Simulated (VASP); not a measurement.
Method: LDA (Ceperley-Alder, Perdew-Zunger), VASP's LDA PAW potentials (set 64) (plane waves; VASP).

VASP input:

POSCAR:
```
LaGa3Pd2
1
    5.4436800000     0.0000000000     0.0000000000
   -2.7218400000     4.7143650000     0.0000000000
    0.0000000000     0.0000000000     4.2902100000
La Ga Pd
1 3 2
Direct
  0.0000000000   0.0000000000   0.0000000000
  0.5000000000   0.0000000000   0.5000000000
  0.5000000000   0.5000000000   0.5000000000
  0.0000000000   0.5000000000   0.5000000000
  0.6666670000   0.3333330000   0.0000000000
  0.3333330000   0.6666670000   0.0000000000
```

**INCAR**
```
! general
SYSTEM  = LaGa3Pd2
PREC    = Accurate
ENCUT   = 300
LREAL   = .FALSE.
LASPH   = .TRUE.

! electronic loop
EDIFF   = 1E-6
NELM    = 100
ALGO    = Normal
LMAXMIX = 6

! smearing
ISMEAR  = 0
SIGMA   = 0.05

! ions
ISIF    = 2

! output
LWAVE   = .FALSE.
LCHARG  = .FALSE.
```

KPOINTS:
```
kpoints
0
gamma
  6 6 7
0 0 0
```

POTCAR, in this order: La Ga_d Pd (LDA.64 set). Program: vasp_std.

The resulting files:

OSZICAR:
```
       N       E                     dE             d eps       ncg     rms          rms(c)
DAV:   1     0.530768203362E+03    0.53077E+03   -0.21974E+04  2456   0.203E+03
DAV:   2     0.772325134760E+02   -0.45354E+03   -0.43021E+03  2528   0.474E+02
DAV:   3    -0.188586342696E+02   -0.96091E+02   -0.89516E+02  2672   0.176E+02
DAV:   4    -0.341189583741E+02   -0.15260E+02   -0.14447E+02  4026   0.587E+01
DAV:   5    -0.351149584710E+02   -0.99600E+00   -0.96003E+00  3808   0.140E+01    0.992E+00
DAV:   6    -0.345263330223E+02    0.58863E+00   -0.12469E+01  3332   0.192E+01    0.568E+00
DAV:   7    -0.341496362368E+02    0.37670E+00   -0.24917E+00  3708   0.916E+00    0.295E+00
DAV:   8    -0.341113968231E+02    0.38239E-01   -0.45439E-01  3448   0.305E+00    0.936E-01
DAV:   9    -0.340940488295E+02    0.17348E-01   -0.10808E-01  3682   0.221E+00    0.239E-01
DAV:  10    -0.340937859149E+02    0.26291E-03   -0.66231E-03  4112   0.448E-01    0.475E-02
DAV:  11    -0.340937678167E+02    0.18098E-04   -0.61466E-04  3838   0.144E-01    0.296E-02
DAV:  12    -0.340937542890E+02    0.13528E-04   -0.14658E-04  3928   0.829E-02    0.918E-03
DAV:  13    -0.340937548785E+02   -0.58949E-06   -0.10598E-05  3202   0.172E-02    0.560E-03
DAV:  14    -0.340937543189E+02    0.55968E-06   -0.33559E-06  2312   0.148E-02
   1 F= -.34093754E+02 E0= -.34093488E+02  d E =-.532901E-03
```

### OUTCAR
```
------------------------ aborting loop because EDIFF is reached ----------------------------------------
  FORCE on cell =-STRESS in cart. coord.  units (eV):
  Direction    XX          YY          ZZ          XY          YZ          ZX
  --------------------------------------------------------------------------------------
  Total       -4.1121304     -4.1121301     -3.8228582      0.0000000     -0.0000000      0.0000000
  in kB      -59.8388340    -59.8388297    -55.6294073      0.0000000     -0.0000000      0.0000000
  external PRESSURE =     -58.4356904 kB  Pullay stress =       0.0000000 kB
  volume of cell :      110.10
      direct lattice vectors                 reciprocal lattice vectors
     5.443680000  0.000000000  0.000000000     0.183699262  0.106058822  0.000000000
    -2.721840000  4.714365000  0.000000000     0.000000000  0.212117645  0.000000000
     0.000000000  0.000000000  4.290210000     0.000000000  0.000000000  0.233088823
 POSITION                                       TOTAL-FORCE (eV/Angst)
 -----------------------------------------------------------------------------------
      0.00000      0.00000      0.00000        -0.000000      0.000000      0.000000
      2.72184      0.00000      2.14511        -0.000000      0.000000      0.000000
      1.36092      2.35718      2.14511        -0.000000      0.000000      0.000000
     -1.36092      2.35718      2.14511        -0.000000      0.000000      0.000000
      2.72184      1.57145      0.00000         0.000000      0.000000      0.000000
     -0.00000      3.14291      0.00000        -0.000000     -0.000000      0.000000
 -----------------------------------------------------------------------------------
    total drift:                               -0.000000      0.000000      0.000000
  FREE ENERGIE OF THE ION-ELECTRON SYSTEM (eV)
  ---------------------------------------------------
  free  energy   TOTEN  =       -34.0937543189 eV

  energy  without entropy=      -34.0932214174  energy(sigma->0) =      -34.09348787
```
(Selected blocks of OUTCAR.)

OUTCAR:
```
 val. band max:        8.1094120751   @ k =   0.3333   0.3333   0.0000

 cond. band min:       8.2795837353   @ k =   0.3333   0.3333   0.1429


 Fermi energy:         8.2441540691

 k-point     1 :       0.0000    0.0000    0.0000
  band No.  band energies     occupation
      1     -24.0397      2.00000
      2      -7.9100      2.00000
      3      -7.9099      2.00000
      4      -7.7344      2.00000
      5      -6.9656      2.00000
      6      -6.8319      2.00000
      7      -6.8319      2.00000
      8      -6.7492      2.00000
      9      -6.6466      2.00000
     10      -6.6380      2.00000
     11      -6.6380      2.00000
     12      -6.5206      2.00000
     13      -6.5206      2.00000
     14      -6.4816      2.00000
     15      -6.4815      2.00000
     16      -6.4735      2.00000
     17      -6.4374      2.00000
     18      -6.4373      2.00000
     19      -6.3267      2.00000
     20      -1.8493      2.00000
     21       2.6241      2.00000
     22       3.5853      2.00000
     23       3.5853      2.00000
     24       4.1471      2.00000
     25       4.1995      2.00000
     26       4.1995      2.00000
     27       5.2271      2.00000
     28       5.2271      2.00000
     29       5.3398      2.00000
     30       5.3398      2.00000
     31       5.7759      2.00000
     32       5.7759      2.00000
     33       7.0841      2.00000
     34       7.5443      2.00000
     35       7.6752      2.00000
     36       7.6752      2.00000
     37       8.0087      2.00000
     38      10.3861      0.00000
     39      10.4497      0.00000
     40      10.4497      0.00000
     41      10.6338      0.00000
     42      10.6428      0.00000

 k-point     2 :       0.1667    0.0000    0.0000
  band No.  band energies     occupation
      1     -24.0390      2.00000
      2      -7.9342      2.00000
      3      -7.9122      2.00000
      4      -7.7424      2.00000
      5      -6.9358      2.00000
      6      -6.8244      2.00000
...
```

At this cut-off the stress carries a Pulay error, which pulls relaxed volumes low.

The structure comes from a computed database's LaGa3Pd2 entry (P6/mmm); how it stands against other phases isn't given here. The cell was not relaxed at this level. The run is one of a series of settings (GGA removed, POTCAR La Ga_d Pd (LDA.64 set) against the base run), some of them coarse on purpose.
